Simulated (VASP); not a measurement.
Computed with PBE GGA, VASP's PBE PAW potentials (set 64) (plane waves; VASP 6.6.1).

Input for VASP

KPOINTS:
```
K-points
0
Gamma
6 6 1
0 0 0
```

### INCAR
```
! general
SYSTEM  = TiSe2
PREC    = Accurate
ENCUT   = 300
LREAL   = .False.
LASPH   = .True.

! electronic loop
EDIFF   = 1E-6
NELM    = 100
ALGO    = Normal
LMAXMIX = 4

! smearing
ISMEAR  = 0
SIGMA   = 0.136

! functional
GGA     = PE

! ions
ISIF    = 2

! output
LWAVE   = .False.
LCHARG  = .False.
```

**POSCAR**
```
TiSe2
1.0
  3.5433350000   0.0000000000   0.0000000000
 -1.7716680000   3.0686190000   0.0000000000
  0.0000000000   0.0000000000  17.9400090000
Ti Se
1 2
Direct
  0.0000000000   0.0000000000   0.5000000000
  0.3333330000   0.6666670000   0.5819400000
  0.6666670000   0.3333330000   0.4180600000
```

POTCAR, in this order: Ti_sv Se (PBE.64 set). Program: vasp_std.

Output of the run:

**OSZICAR**
```
       N       E                     dE             d eps       ncg     rms          rms(c)
DAV:   1     0.132302459706E+03    0.13230E+03   -0.93004E+03   280   0.821E+02
DAV:   2    -0.455130791330E+01   -0.13685E+03   -0.13523E+03   312   0.250E+02
DAV:   3    -0.205289054577E+02   -0.15978E+02   -0.15877E+02   384   0.760E+01
DAV:   4    -0.211534181519E+02   -0.62451E+00   -0.62425E+00   320   0.137E+01
DAV:   5    -0.211820131697E+02   -0.28595E-01   -0.28595E-01   352   0.228E+00    0.128E+01
DAV:   6    -0.194637379495E+02    0.17183E+01   -0.40857E+01   312   0.480E+01    0.110E+01
DAV:   7    -0.186032246886E+02    0.86051E+00   -0.29107E+01   344   0.364E+01    0.565E+00
DAV:   8    -0.181583612865E+02    0.44486E+00   -0.52122E+00   280   0.170E+01    0.191E+00
DAV:   9    -0.181173028876E+02    0.41058E-01   -0.25040E-01   288   0.419E+00    0.717E-01
DAV:  10    -0.181126733794E+02    0.46295E-02   -0.43514E-02   320   0.139E+00    0.195E-01
DAV:  11    -0.181124457002E+02    0.22768E-03   -0.27895E-03   272   0.400E-01    0.121E-01
DAV:  12    -0.181120443817E+02    0.40132E-03   -0.18857E-03   336   0.284E-01    0.296E-02
DAV:  13    -0.181119921802E+02    0.52202E-04   -0.27931E-04   272   0.742E-02    0.160E-02
DAV:  14    -0.181120355369E+02   -0.43357E-04   -0.24551E-04   272   0.574E-02    0.167E-02
DAV:  15    -0.181121365039E+02   -0.10097E-03   -0.30162E-05   264   0.306E-02    0.124E-02
DAV:  16    -0.181121800407E+02   -0.43537E-04   -0.36751E-05   320   0.388E-02    0.833E-03
DAV:  17    -0.181122090646E+02   -0.29024E-04   -0.18732E-05   288   0.255E-02    0.462E-03
DAV:  18    -0.181122561178E+02   -0.47053E-04   -0.39532E-06   224   0.824E-03    0.276E-03
DAV:  19    -0.181122845557E+02   -0.28438E-04   -0.23959E-06   224   0.586E-03    0.231E-03
DAV:  20    -0.181122905248E+02   -0.59691E-05   -0.26583E-07   168   0.245E-03    0.692E-04
DAV:  21    -0.181122987914E+02   -0.82666E-05   -0.85360E-07   192   0.226E-03    0.347E-04
DAV:  22    -0.181122993487E+02   -0.55725E-06   -0.39582E-08   136   0.108E-03
   1 F= -.18112299E+02 E0= -.18106509E+02  d E =-.115810E-01
```

### OUTCAR
```
------------------------ aborting loop because EDIFF is reached ----------------------------------------
  FORCE on cell =-STRESS in cart. coord.  units (eV):
  Direction    XX          YY          ZZ          XY          YZ          ZX
  --------------------------------------------------------------------------------------
  Total        1.1744229      1.1744236      2.6586967     -0.0000002      0.0000000      0.0000000
  in kB        9.6462221      9.6462276     21.8374305     -0.0000016      0.0000000      0.0000000
  external PRESSURE =      13.7099601 kB  Pullay stress =       0.0000000 kB
  volume of cell :      195.06
      direct lattice vectors                 reciprocal lattice vectors
     3.543335000  0.000000000  0.000000000     0.282219999  0.162939792  0.000000000
    -1.771668000  3.068619000  0.000000000     0.000000000  0.325879492  0.000000000
     0.000000000  0.000000000 17.940009000     0.000000000  0.000000000  0.055741332
  FREE ENERGIE OF THE ION-ELECTRON SYSTEM (eV)
  ---------------------------------------------------
  free  energy   TOTEN  =       -18.1122993487 eV

  energy  without entropy=      -18.1007183064  energy(sigma->0) =      -18.10650883
```
(Selected blocks of OUTCAR.)

At this cut-off the stress carries a Pulay error, which pulls relaxed volumes low. The cell holds a wide vacuum, so values per volume refer to the whole cell.

The cell is a sheet with vacuum, built from a generated structure.
